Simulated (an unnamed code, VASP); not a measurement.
# SiTe2: VASP beside the unnamed code, part 2 of 2

One calculation is typed for both programs; each brings its own data sets. How far apart do they land? The cell is taken from a series of runs on this material, whose earlier steps may have relaxed, scaled, displaced or heated it; both programs get it as it stands.

VASP 6.6.1 and the unnamed code.

So far: Starting point; the unnamed code: zone-centre phonons, PBEsol.

## (3) VASP: zone-centre phonons, PBEsol

Level of this step: PBEsol; plane waves and PAW (Si, Te) (VASP).

The same cell, functional, mesh and smearing now go to VASP, with its own data sets.

Lines of VASP's logs that name or quote its potential files are left out.

Contents of INCAR:

```
SYSTEM = SiTe2
PREC = Accurate
ENCUT = 500
EDIFF = 1E-08
NELM = 120
ISMEAR = 1
SIGMA = 0.2
LREAL = .FALSE.
ALGO = Normal
GGA = PS
NBANDS = 14
LORBIT = 11
LWAVE = .FALSE.
LCHARG = .FALSE.
ISIF = 2
IBRION = 8
LASPH = .TRUE.
GGA_COMPAT = .FALSE.
NELMDL = -8
KPAR = 2
```

Contents of POSCAR:

```
SiTe2
1.0
    3.7396058904      0.0000000000      0.0000000000
   -1.8698029452      3.3033655753      0.0000000000
    0.0000000000      0.0000000000     30.4240000000
Si Te
1 2
Direct
    0.0000000000      0.0000000000      0.3286878780
    0.3321027230      0.6642054461      0.3815069891
    0.6678972770      0.3357945539      0.2758687669
```

Contents of KPOINTS:

```
Automatic mesh
0
Gamma
15 15 1
0 0 0
```

PAW data sets: Si and Te (PBE family, release 64).

Command:

```console
$ mpirun -np 2 vasp_std
```

Numbers of over 12 decimals in the logs are rounded to 6 here.

Output:

```text
[banner, memory and clock lines left out]
running    2 mpi-ranks, on    1 nodes
 distrk:  each k-point on    1 cores,    2 groups
 distr:  one band on    1 cores,    1 groups

 POSCAR found type information on POSCAR SiTe
 POSCAR found :  2 types and       3 ions
|                                                                             |
|               ----> ADVICE to this user running VASP <----                  |
|                                                                             |
|     You enforced a specific xc type in the INCAR file but a different       |
|     [... a line on the potential file left out ...]
|     I HOPE YOU KNOW WHAT YOU ARE DOING!                                     |
|                                                                             |

 LDA part: xc-table for (Slater+PW92), standard interpolation
 POSCAR, INCAR and KPOINTS ok, starting setup
 FFT: planning ... GRIDC
 FFT: planning ... GRID_SOFT
 FFT: planning ... GRID
 WAVECAR not read
 entering main loop
       N       E                     dE             d eps       ncg     rms          rms(c)
DAV:   1     0.104265008489E+03    0.10427E+03   -0.42054E+03  1792   0.726E+02
DAV:   2    -0.222654233823E+01   -0.10649E+03   -0.99383E+02  3126   0.123E+02
DAV:   3    -0.124562866896E+02   -0.10230E+02   -0.10047E+02  2398   0.480E+01
DAV:   4    -0.127578642079E+02   -0.30158E+00   -0.30062E+00  2376   0.104E+01
DAV:   5    -0.127693863015E+02   -0.11522E-01   -0.11521E-01  2954   0.216E+00
DAV:   6    -0.127695032217E+02   -0.11692E-03   -0.11692E-03  2560   0.192E-01
DAV:   7    -0.127695090820E+02   -0.58602E-05   -0.58601E-05  2976   0.364E-02
DAV:   8    -0.127695091944E+02   -0.11241E-06   -0.11258E-06  2600   0.387E-03    0.928E+00
DAV:   9    -0.126855431123E+02    0.83966E-01   -0.65207E-02  2386   0.169E+00    0.510E+00
DAV:  10    -0.126553069821E+02    0.30236E-01   -0.64189E-02  2422   0.144E+00    0.438E-01
DAV:  11    -0.126550259057E+02    0.28108E-03   -0.69578E-03  2344   0.521E-01    0.307E-01
DAV:  12    -0.126549205650E+02    0.10534E-03   -0.71547E-04  2836   0.159E-01    0.156E-01
DAV:  13    -0.126546504085E+02    0.27016E-03   -0.53851E-04  2362   0.128E-01    0.135E-01
DAV:  14    -0.126547525122E+02   -0.10210E-03   -0.63252E-05  2218   0.501E-02    0.346E-02
[...]
DAV:  22    -0.126550761683E+02   -0.55262E-05   -0.11878E-07  2224   0.105E-03    0.540E-04
DAV:  23    -0.126550775816E+02   -0.14134E-05   -0.24725E-08  2230   0.511E-04    0.307E-04
DAV:  24    -0.126550792333E+02   -0.16517E-05   -0.22204E-08  2162   0.411E-04    0.205E-04
DAV:  25    -0.126550796679E+02   -0.43457E-06   -0.82584E-10  1898   0.131E-04    0.143E-04
DAV:  26    -0.126550800408E+02   -0.37293E-06   -0.29508E-09  1788   0.166E-04    0.105E-04
DAV:  27    -0.126550801186E+02   -0.77842E-07    0.33028E-10  1778   0.700E-05    0.481E-05
DAV:  28    -0.126550801359E+02   -0.17223E-07    0.67122E-10  1772   0.318E-05    0.335E-05
DAV:  29    -0.126550801431E+02   -0.72681E-08    0.73604E-10  1562   0.226E-05
   1 F= -.12655080E+02 E0= -.12655304E+02  d E =0.672057E-03
 Linear response reoptimize wavefunctions to high precision
DAV:   1    -0.126550801439E+02   -0.80922E-09    0.76285E-10  1790   0.101E-05
DAV:   2    -0.126550801439E+02    0.27285E-11    0.76954E-10  1802   0.496E-06
 Linear response DOF=           6
 Linear response progress:
  Degree of freedom:   1/  6
       N       E                     dE             d eps       ncg     rms          rms(c)
RMM:   1    -0.188195894196E-01   -0.18820E-01    0.13524E-02  4367   0.839E-01
RMM:   2    -0.164492474353E-01    0.23703E-02   -0.14085E-03  2885   0.212E-01    0.962E-02
RMM:   3    -0.164772310879E-01   -0.27984E-04   -0.68437E-05  2872   0.516E-02    0.543E-02
RMM:   4    -0.165409098487E-01   -0.63679E-04   -0.26153E-05  2887   0.272E-02    0.523E-03
RMM:   5    -0.165317984705E-01    0.91114E-05   -0.12519E-06  3098   0.701E-03    0.223E-03
RMM:   6    -0.165238180819E-01    0.79804E-05   -0.18258E-07  3117   0.219E-03    0.826E-04
RMM:   7    -0.165244753571E-01   -0.65728E-06   -0.15197E-08  3087   0.767E-04    0.265E-04
RMM:   8    -0.165250751724E-01   -0.59982E-06   -0.31481E-09  3200   0.215E-04    0.570E-05
RMM:   9    -0.165251564303E-01   -0.81258E-07   -0.22925E-09  3003   0.114E-04    0.375E-05
RMM:  10    -0.165251585988E-01   -0.21685E-08   -0.12193E-09  3311   0.306E-05    0.491E-06
 first order change of Fermi-energy  -0.77901E-04
 force on displaced ion       1 direction 1 :  -4.138   0.000   0.000
 Linear response progress:
  Degree of freedom:   2/  6
       N       E                     dE             d eps       ncg     rms          rms(c)
RMM:   1    -0.191926334702E-01   -0.19193E-01    0.12608E-02  4437   0.846E-01
RMM:   2    -0.165642931470E-01    0.26283E-02   -0.14665E-03  2896   0.216E-01    0.974E-02
RMM:   3    -0.165922929356E-01   -0.28000E-04   -0.74617E-05  2975   0.527E-02    0.552E-02
RMM:   4    -0.166522980979E-01   -0.60005E-04   -0.25163E-05  3026   0.263E-02    0.818E-03
RMM:   5    -0.166503860672E-01    0.19120E-05   -0.22055E-06  3081   0.760E-03    0.309E-03
RMM:   6    -0.166390678758E-01    0.11318E-04   -0.47113E-07  3137   0.339E-03    0.860E-04
RMM:   7    -0.166382654292E-01    0.80245E-06   -0.23863E-08  3200   0.971E-04    0.397E-04
RMM:   8    -0.166398634150E-01   -0.15980E-05   -0.88862E-09  3132   0.449E-04    0.102E-04
RMM:   9    -0.166398682809E-01   -0.48660E-08   -0.53093E-10  3259   0.113E-04    0.375E-05
 first order change of Fermi-energy   0.70881E-03
 force on displaced ion       1 direction 2 :   0.000  -3.846  -0.279
 Linear response progress:
  Degree of freedom:   3/  6
       N       E                     dE             d eps       ncg     rms          rms(c)
RMM:   1    -0.343437290993E-01   -0.34344E-01    0.38433E-02  4730   0.972E-01
RMM:   2    -0.299590531983E-01    0.43847E-02   -0.26113E-03  2893   0.302E-01    0.161E-01
RMM:   3    -0.298567520531E-01    0.10230E-03   -0.20144E-04  3157   0.781E-02    0.811E-02
RMM:   4    -0.298167640858E-01    0.39988E-04   -0.64990E-05  2968   0.382E-02    0.283E-02
RMM:   5    -0.298105599679E-01    0.62041E-05   -0.89341E-06  3157   0.137E-02    0.886E-03
RMM:   6    -0.298167271602E-01   -0.61672E-05   -0.70614E-07  3136   0.491E-03    0.342E-03
RMM:   7    -0.298208485011E-01   -0.41213E-05   -0.20058E-07  3195   0.210E-03    0.338E-04
RMM:   8    -0.298206397297E-01    0.20877E-06   -0.18679E-08  3294   0.565E-04    0.273E-04
RMM:   9    -0.298203871736E-01    0.25256E-06   -0.25089E-08  3330   0.564E-04    0.109E-04
RMM:  10    -0.298205505589E-01   -0.16339E-06    0.18051E-09  3348   0.105E-04    0.475E-05
RMM:  11    -0.298206521130E-01   -0.10155E-06    0.23263E-09  3363   0.245E-04    0.220E-05
RMM:  12    -0.298206291241E-01    0.22989E-07    0.42838E-08  3543   0.128E-04    0.144E-05
RMM:  13    -0.298205796859E-01    0.49438E-07    0.15052E-08  3496   0.957E-05    0.111E-05
RMM:  14    -0.298205928226E-01   -0.13137E-07   -0.19830E-08  3381   0.171E-05    0.603E-06
RMM:  15    -0.298205930417E-01   -0.21908E-09    0.45073E-09  3517   0.261E-05    0.644E-06
 first order change of Fermi-energy  -0.28217E-03
 force on displaced ion       1 direction 3 :  -0.000  -0.278  -8.816
 Linear response progress:
  Degree of freedom:   4/  6
       N       E                     dE             d eps       ncg     rms          rms(c)
RMM:   1    -0.409977529945E-01   -0.40998E-01    0.34458E-02  7619   0.104E+00
RMM:   2    -0.405794861520E-01    0.41827E-03   -0.20847E-03  5130   0.281E-01    0.711E-02
RMM:   3    -0.406395393066E-01   -0.60053E-04   -0.13083E-04  5137   0.686E-02    0.510E-02
RMM:   4    -0.407095311173E-01   -0.69992E-04   -0.20559E-05  5282   0.277E-02    0.147E-02
RMM:   5    -0.407351666166E-01   -0.25635E-04   -0.15137E-06  5466   0.898E-03    0.357E-03
RMM:   6    -0.407301863816E-01    0.49802E-05   -0.13952E-07  5584   0.264E-03    0.551E-04
RMM:   7    -0.407291695147E-01    0.10169E-05   -0.13612E-08  5827   0.759E-04    0.244E-04
RMM:   8    -0.407296448413E-01   -0.47533E-06   -0.30877E-08  5727   0.305E-04    0.664E-05
RMM:   9    -0.407297870187E-01   -0.14218E-06    0.35804E-08  5856   0.108E-04    0.256E-05
RMM:  10    -0.407297455642E-01    0.41454E-07    0.18829E-08  5739   0.451E-05    0.680E-06
RMM:  11    -0.407297614558E-01   -0.15892E-07    0.15662E-09  5886   0.174E-05    0.388E-06
RMM:  12    -0.407297713129E-01   -0.98571E-08    0.28990E-09  5825   0.674E-06    0.109E-06
 first order change of Fermi-energy  -0.12010E-03
 force on displaced ion       2 direction 1 :  -2.547   0.007  -0.004
 Linear response progress:
  Degree of freedom:   5/  6
       N       E                     dE             d eps       ncg     rms          rms(c)
RMM:   1    -0.415731754511E-01   -0.41573E-01    0.34892E-02  4344   0.105E+00
RMM:   2    -0.410465672622E-01    0.52661E-03   -0.20892E-03  2923   0.282E-01    0.713E-02
RMM:   3    -0.411066465898E-01   -0.60079E-04   -0.13303E-04  2927   0.694E-02    0.512E-02
RMM:   4    -0.411736027739E-01   -0.66956E-04   -0.21469E-05  3001   0.278E-02    0.154E-02
RMM:   5    -0.412010733988E-01   -0.27471E-04   -0.25252E-06  3105   0.959E-03    0.373E-03
RMM:   6    -0.411975202704E-01    0.35531E-05   -0.40233E-07  3131   0.302E-03    0.199E-03
RMM:   7    -0.411948670624E-01    0.26532E-05   -0.59096E-08  3170   0.126E-03    0.394E-04
RMM:   8    -0.411946887493E-01    0.17831E-06   -0.56420E-09  3285   0.400E-04    0.154E-04
RMM:   9    -0.411949527550E-01   -0.26401E-06   -0.17088E-09  3240   0.156E-04    0.382E-05
RMM:  10    -0.411949777002E-01   -0.24945E-07    0.13475E-09  3290   0.614E-05    0.118E-05
RMM:  11    -0.411949773358E-01    0.36436E-09   -0.23398E-09  3316   0.374E-05    0.832E-06
 first order change of Fermi-energy  -0.30596E-01
 force on displaced ion       2 direction 2 :   0.000  -2.591  -0.048
 Linear response progress:
  Degree of freedom:   6/  6
       N       E                     dE             d eps       ncg     rms          rms(c)
RMM:   1    -0.809102221865E-01   -0.80910E-01    0.45314E-02  4359   0.111E+00
RMM:   2    -0.793210650699E-01    0.15892E-02   -0.27430E-03  2914   0.319E-01    0.969E-02
RMM:   3    -0.792092710016E-01    0.11179E-03   -0.22866E-04  3072   0.835E-02    0.718E-02
RMM:   4    -0.791469362482E-01    0.62335E-04   -0.42102E-05  3005   0.319E-02    0.386E-02
RMM:   5    -0.791210649792E-01    0.25871E-04   -0.18363E-05  3120   0.211E-02    0.111E-02
RMM:   6    -0.791236256969E-01   -0.25607E-05   -0.13466E-06  3113   0.618E-03    0.800E-03
RMM:   7    -0.791270886467E-01   -0.34629E-05   -0.29184E-07  3222   0.283E-03    0.142E-03
RMM:   8    -0.791279150335E-01   -0.82639E-06   -0.28327E-08  3179   0.952E-04    0.128E-03
RMM:   9    -0.791314749953E-01   -0.35600E-05   -0.15029E-07  3340   0.123E-03    0.651E-04
RMM:  10    -0.791316510655E-01   -0.17607E-06    0.81362E-10  3313   0.247E-04    0.301E-04
RMM:  11    -0.791342085424E-01   -0.25575E-05   -0.55061E-08  3333   0.658E-04    0.262E-04
RMM:  12    -0.791346576119E-01   -0.44907E-06    0.29670E-08  3532   0.224E-04    0.192E-04
RMM:  13    -0.791347601238E-01   -0.10251E-06   -0.17568E-08  3536   0.284E-04    0.305E-05
RMM:  14    -0.791348614216E-01   -0.10130E-06   -0.58697E-08  3603   0.125E-04    0.530E-05
RMM:  15    -0.791348884410E-01   -0.27019E-07   -0.27896E-08  3542   0.115E-04    0.374E-05
RMM:  16    -0.791349103109E-01   -0.21870E-07   -0.14238E-08  3576   0.417E-05    0.159E-05
RMM:  17    -0.791349504812E-01   -0.40170E-07   -0.92012E-09  3508   0.411E-05    0.860E-06
RMM:  18    -0.791349570377E-01   -0.65565E-08   -0.12877E-09  3383   0.138E-05    0.818E-06
 first order change of Fermi-energy   0.99974E+00
 force on displaced ion       2 direction 3 :  -0.000  -0.029  -7.273
 Linear response finished
```

From OUTCAR (step 3):

```text
ion  position               nearest neighbor table
   1  0.000  0.000  0.329-   3 2.70   2 2.70   3 2.70   2 2.70   3 2.72   2 2.72
   2  0.332  0.664  0.382-   1 2.70   1 2.70   1 2.72
   3  0.668  0.336  0.276-   1 2.70   1 2.70   1 2.72

  LATTYP: Found a base centered orthorhombic cell.
 ALAT       =     3.7396058904
 B/A-ratio  =     1.7666918237
 C/A-ratio  =     8.1356166643

 Subroutine GETGRP returns: Found  4 space group operations
 (whereof  2 operations were pure point group operations)

The static configuration has the point symmetry C_1h.
 The point group associated with its full space group is C_2h.

 Found     64 irreducible k-points:

   k-points           NKPTS =     64   k-points in BZ     NKDIM =     64   number of bands    NBANDS=     14

   dimension x,y,z NGX =    28 NGY =   28 NGZ =  224
   dimension x,y,z NGXF=    56 NGYF=   56 NGZF=  448

   ENCUT  =  500.0 eV  36.75 Ry    6.06 a.u.   6.82  6.92 55.47*2*pi/ulx,y,z

   NELECT =      16.0000    total number of electrons

 k-points in reciprocal lattice and weights: Automatic mesh
   0.00000000  0.00000000  0.00000000       0.004
   0.06666667 -0.00000000  0.00000000       0.018
   0.13333333  0.00000000  0.00000000       0.018
   0.20000000 -0.00000000  0.00000000       0.018
   0.26666667  0.00000000  0.00000000       0.018
   0.33333333 -0.00000000  0.00000000       0.018
   0.40000000  0.00000000  0.00000000       0.018
   0.46666667  0.00000000  0.00000000       0.018
   0.00000000  0.06666667  0.00000000       0.009
[...]
0.00000000  0.46666667  0.00000000       0.009
   0.06666667  0.46666667  0.00000000       0.009

 average (electrostatic) potential at core
       1 -92.3132       2 -96.5033       3 -96.5033

  Total       -0.5919963     -0.6892399      0.1045203      0.0000000     -0.0038269      0.0000000
  in kB       -2.5236596     -2.9382057      0.4455665      0.0000000     -0.0163141      0.0000000
  external PRESSURE =      -1.6720996 kB  Pullay stress =       0.0000000 kB

  energy-cutoff  :      500.00
  volume of cell :      375.84
      direct lattice vectors                 reciprocal lattice vectors
     3.739605890  0.000000000  0.000000000     0.267407858  0.151360783  0.000000000
    -1.869802945  3.303365575  0.000000000     0.000000000  0.302721566  0.000000000
     0.000000000  0.000000000 30.424000000     0.000000000  0.000000000  0.032868788

 POSITION                                       TOTAL-FORCE (eV/Angst)
 -----------------------------------------------------------------------------------
      0.00000      0.00000     10.00000         0.000000      0.000000      0.000000
     -0.00000      2.19411     11.60697         0.000000     -0.001206      0.033777
      1.86980      1.10925      8.39303         0.000000      0.001206     -0.033777
 -----------------------------------------------------------------------------------
    total drift:                               -0.000000     -0.000001     -0.000005

 Eigenvectors and eigenvalues of the dynamical matrix
 ----------------------------------------------------

   1 f  =    9.236156 THz    58.032482 2PiTHz  308.085014 cm-1    38.197656 meV
             X         Y         Z           dx          dy          dz
      0.000000  0.000000 10.000000     0.000000    0.053051    0.947656
     -0.000000  2.194113 11.606969    -0.000000   -0.012898   -0.222263
      1.869803  1.109252  8.393031    -0.000000   -0.012898   -0.222263

   2 f  =    6.322851 THz    39.727642 2PiTHz  210.907595 cm-1    26.149197 meV
             X         Y         Z           dx          dy          dz
      0.000000  0.000000 10.000000     0.949115   -0.000000    0.000000
     -0.000000  2.194113 11.606969    -0.222688    0.000000    0.000000
      1.869803  1.109252  8.393031    -0.222688    0.000000    0.000000

   3 f  =    6.081549 THz    38.211502 2PiTHz  202.858652 cm-1    25.151256 meV
             X         Y         Z           dx          dy          dz
      0.000000  0.000000 10.000000     0.000000    0.947808   -0.053233
     -0.000000  2.194113 11.606969    -0.000000   -0.221938    0.012509
      1.869803  1.109252  8.393031    -0.000000   -0.221938    0.012509

   4 f  =    4.407017 THz    27.690103 2PiTHz  147.002255 cm-1    18.225948 meV
             X         Y         Z           dx          dy          dz
      0.000000  0.000000 10.000000    -0.000000   -0.000000    0.000000
     -0.000000  2.194113 11.606969     0.000000    0.007250   -0.707070
      1.869803  1.109252  8.393031    -0.000000   -0.007250    0.707070

   5 f  =    2.500642 THz    15.711997 2PiTHz   83.412441 cm-1    10.341820 meV
             X         Y         Z           dx          dy          dz
      0.000000  0.000000 10.000000    -0.000000   -0.000000    0.000000
     -0.000000  2.194113 11.606969     0.000000    0.707070    0.007250
      1.869803  1.109252  8.393031    -0.000000   -0.707070   -0.007250

   6 f  =    2.406247 THz    15.118894 2PiTHz   80.263753 cm-1     9.951433 meV
             X         Y         Z           dx          dy          dz
      0.000000  0.000000 10.000000     0.000000   -0.000000   -0.000000
     -0.000000  2.194113 11.606969     0.707107   -0.000000   -0.000000
      1.869803  1.109252  8.393031    -0.707107    0.000000   -0.000000

   7 f/i=    0.000360 THz     0.002261 2PiTHz    0.012004 cm-1     0.001488 meV
             X         Y         Z           dx          dy          dz
      0.000000  0.000000 10.000000    -0.000000   -0.013307   -0.314567
     -0.000000  2.194113 11.606969    -0.000000   -0.028481   -0.670540
      1.869803  1.109252  8.393031    -0.000000   -0.028481   -0.670540

   8 f/i=    0.000421 THz     0.002642 2PiTHz    0.014026 cm-1     0.001739 meV
             X         Y         Z           dx          dy          dz
      0.000000  0.000000 10.000000     0.314929   -0.000000   -0.000000
     -0.000000  2.194113 11.606969     0.671126   -0.000000   -0.000000
      1.869803  1.109252  8.393031     0.671126   -0.000000   -0.000000

   9 f/i=    0.006480 THz     0.040718 2PiTHz    0.216164 cm-1     0.026801 meV
             X         Y         Z           dx          dy          dz
      0.000000  0.000000 10.000000     0.000000   -0.314115    0.012751
     -0.000000  2.194113 11.606969     0.000000   -0.670646    0.028612
      1.869803  1.109252  8.393031     0.000000   -0.670646    0.028612

 ELASTIC MODULI CONTR FROM IONIC RELAXATION (kBar)
 Direction    XX          YY          ZZ          XY          YZ          ZX
 --------------------------------------------------------------------------------
 XX         -19.1332    -14.5509    -57.6616     -0.0000     11.6055      0.0000
 YY         -14.5509    -23.0112    -67.9420     -0.0000     -7.7320      0.0000
 ZZ         -57.6616    -67.9420   -222.3572     -0.0000      1.5824      0.0000
 XY          -0.0000     -0.0000     -0.0000     -2.2549      0.0000     13.4070
 YZ          11.6055     -7.7320      1.5824      0.0000    -29.9916     -0.0000
 ZX           0.0000      0.0000      0.0000     13.4070     -0.0000    -79.7152
 --------------------------------------------------------------------------------
```

## (4) Side by side

Known differences besides the potentials themselves: the unnamed code cuts the interaction across the vacuum, VASP repeats the sheet without a dipole correction; the data sets hold 36 valence electrons in the unnamed code (on its PAW soft_1 files) and 16 in VASP; the cutoff is 420 eV in the unnamed code and 500 eV in VASP; the unnamed code makes its cores anew for this functional, VASP keeps those of its PBE data sets. Total energies have different zeros and are not compared.

The two programs side by side:

```tsv
quantity	unnamed code	VASP	difference
optical mode 1 (cm⁻¹)	79.6	80.3	-0.88 %
optical mode 2 (cm⁻¹)	82.5	83.4	-1.07 %
optical mode 3 (cm⁻¹)	146.2	147.0	-0.52 %
optical mode 4 (cm⁻¹)	199.5	202.9	-1.65 %
optical mode 5 (cm⁻¹)	207.7	210.9	-1.50 %
optical mode 6 (cm⁻¹)	305.7	308.1	-0.79 %
```

Modes are paired by rising frequency, not by their patterns, so a pair may set unlike modes beside each other; they are those without the splitting of longitudinal modes. Where the cell holds vacuum, a pressure given here is an average over it and none of the material.

## (5) Outcome

- r.m.s. difference of the optical zone-centre modes, each program's sorted by frequency (zone-centre phonons, PBEsol): 2.2 cm⁻¹
- difference in optical mode 4 (zone-centre phonons, PBEsol): -1.6 %

In words: The r.m.s. difference of the optical zone-centre modes, each program's sorted by frequency is 2.2 cm⁻¹ (zone-centre phonons, PBEsol). The data sets hold unlike numbers of valence electrons (36 in the unnamed code and 16 in VASP), so part of the differences may come from the potentials. Among the rows given in per cent, the largest difference of the zone-centre phonons, PBEsol pair is in optical mode 4, -1.6 %. Such differences can come from data sets, numerical settings and the points named under the comparisons, not from the functional's error against experiment.

[Lines on the potential files, build, host, timing and source positions are cut from VASP's logs without a mark.]

[Logs are printed without paths, hosts, clocks, repeated set-up lines and the standing remarks that a program may print on its own settings, such as how far it seeks lower states.]

[Hosts, paths, dates, database ids (printed as entryN), source tags and the programs' standing remarks are cut or masked in the printed files.]

[VASP runs that did not converge can be left out without a line of their own.]
